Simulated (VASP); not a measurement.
A VASP calculation is set up with these files.

INCAR:
```
# general
SYSTEM  = CaTe
PREC    = Accurate
ENCUT   = 520
LREAL   = .FALSE.
LASPH   = .TRUE.

# electronic loop
EDIFF   = 1E-7
NELM    = 100
ALGO    = Normal
LMAXMIX = 4

# smearing
ISMEAR  = 0
SIGMA   = 0.05

# ions
ISIF    = 2

# output
LWAVE   = .FALSE.
LCHARG  = .FALSE.
```

### KPOINTS
```
Automatic mesh
0
gamma
 7 7 7
```

### POSCAR
```
CaTe
6.279610
  0.0000000000   0.4999999629   0.4999999629
  0.4999999629   0.0000000000   0.4999999629
  0.4999999629   0.4999999629   0.0000000000
Ca Te
1 1
Cartesian
  0.0000000000   0.0000000000   0.0000000000
  0.4999999629   0.4999999629   0.4999999629
```

POTCAR, in this order: Ca_sv Te (LDA.64 set). Program: vasp_std.

Q: Translate this LDA calculation to the unnamed code.

A: One equivalent input (not run):
Unnamed-code input:
```yaml
crystal:
  lattice:
    - [0.0000000, 3.1398048, 3.1398048]
    - [3.1398048, 0.0000000, 3.1398048]
    - [3.1398048, 3.1398048, 0.0000000]
  atoms:
    - { symbol: Ca, position: [0.0000000, 0.0000000, 0.0000000] }
    - { symbol: Te, position: [0.5000000, 0.5000000, 0.5000000] }
kpoints:
  mp_grid: { grid: [7, 7, 7] }
hamiltonian:
  xc: lda
  pseudopotentials: { kind: paw }
scf:
  occupations: { method: gaussian, width: 0.05 }
  max_iter: 100
output: { forces: true, stress: true, eigenvalues: true }
```
Limits of the translation: each code has its own PAW files, so the cut-off isn't converted (ENCUT is set for VASP's; basis.ecutwfc is left out, and the unnamed code then takes the one that its files recommend); the unnamed code stops its SCF on the density residual and VASP on the energy change (EDIFF); the unnamed code's lda is the Perdew-Wang form, while the LDA potentials of VASP carry Perdew-Zunger's.

The compound is CaTe in the rock salt structure. This cell is one point of a volume scan, at 1.03 of the reference volume.
